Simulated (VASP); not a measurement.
These are PBE GGA, VASP's PBE PAW potentials (set 64) (plane waves; VASP) values and carry that method's errors.

Input for VASP

**INCAR**
```
SIGMA = 0.05
EDIFF = 1E-6
ISMEAR = 0   ! Gaussian
LASPH = .TRUE.   ! aspherical one-centre terms
SYSTEM = MgSe
LWAVE = .FALSE.
PREC = Accurate
LREAL = .FALSE.
LMAXMIX = 4
ISIF = 2
ALGO = Normal
KGAMMA = .TRUE.
LCHARG = .FALSE.
GGA = PE
ENCUT = 400
NELM = 100   ! most electronic steps
KSPACING = 0.35
```

**POSCAR**
```
MgSe
1
    0.0000000000     2.7846000000     2.7846000000
    2.7846000000     0.0000000000     2.7846000000
    2.7846000000     2.7846000000     0.0000000000
Mg Se
1 1
Direct
  0.0000000000   0.0000000000   0.0000000000
  0.5000000000   0.5000000000   0.5000000000
```

POTCAR, in this order: Mg Se (PBE.64 set). Program: vasp_std.

Output of the run:

OSZICAR:
```
       N       E                     dE             d eps       ncg     rms          rms(c)
DAV:   1     0.209438095024E+02    0.20944E+02   -0.31261E+03   264   0.647E+02
DAV:   2    -0.687389006767E+01   -0.27818E+02   -0.25782E+02   336   0.936E+01
DAV:   3    -0.780133816587E+01   -0.92745E+00   -0.92745E+00   328   0.235E+01
DAV:   4    -0.780549391994E+01   -0.41558E-02   -0.41558E-02   384   0.174E+00
DAV:   5    -0.780549616254E+01   -0.22426E-05   -0.22426E-05   328   0.327E-02    0.290E+00
DAV:   6    -0.752299692695E+01    0.28250E+00   -0.61570E-01   272   0.359E+00    0.182E+00
DAV:   7    -0.747725937840E+01    0.45738E-01   -0.24266E-01   344   0.241E+00    0.927E-01
DAV:   8    -0.747639225280E+01    0.86713E-03   -0.10388E-02   264   0.741E-01    0.219E-01
DAV:   9    -0.747634375907E+01    0.48494E-04   -0.15472E-04   360   0.893E-02    0.132E-01
DAV:  10    -0.747636337477E+01   -0.19616E-04   -0.20418E-04   328   0.775E-02    0.289E-02
DAV:  11    -0.747635734269E+01    0.60321E-05   -0.26951E-05   320   0.254E-02    0.105E-02
DAV:  12    -0.747635750458E+01   -0.16190E-06   -0.21916E-06   256   0.875E-03
   1 F= -.74763575E+01 E0= -.74763575E+01  d E =-.943625E-11
```

File OUTCAR:
```
------------------------ aborting loop because EDIFF is reached ----------------------------------------
  FORCE on cell =-STRESS in cart. coord.  units (eV):
  Direction    XX          YY          ZZ          XY          YZ          ZX
  --------------------------------------------------------------------------------------
  Total       -0.5338383     -0.5338383     -0.5338383      0.0000000      0.0000000      0.0000000
  in kB      -19.8062303    -19.8062303    -19.8062303      0.0000000      0.0000000      0.0000000
  external PRESSURE =     -19.8062303 kB  Pullay stress =       0.0000000 kB
  volume of cell :       43.18
      direct lattice vectors                 reciprocal lattice vectors
     0.000000000  2.784600000  2.784600000    -0.179559003  0.179559003  0.179559003
     2.784600000  0.000000000  2.784600000     0.179559003 -0.179559003  0.179559003
     2.784600000  2.784600000  0.000000000     0.179559003  0.179559003 -0.179559003
 POSITION                                       TOTAL-FORCE (eV/Angst)
 -----------------------------------------------------------------------------------
      0.00000      0.00000      0.00000        -0.000000     -0.000000     -0.000000
      2.78460      2.78460      2.78460         0.000000      0.000000      0.000000
 -----------------------------------------------------------------------------------
    total drift:                                0.000000      0.000000      0.000000
  FREE ENERGIE OF THE ION-ELECTRON SYSTEM (eV)
  ---------------------------------------------------
  free  energy   TOTEN  =        -7.4763575046 eV

  energy  without entropy=       -7.4763575046  energy(sigma->0) =       -7.47635750
```
(Selected blocks of OUTCAR.)

The compound is MgSe in the rock salt structure. The cell was not relaxed at this level. The run is one of a series of settings (KGAMMA = .TRUE., KSPACING = 0.35, KPOINTS file removed against the base run), some of them coarse on purpose.
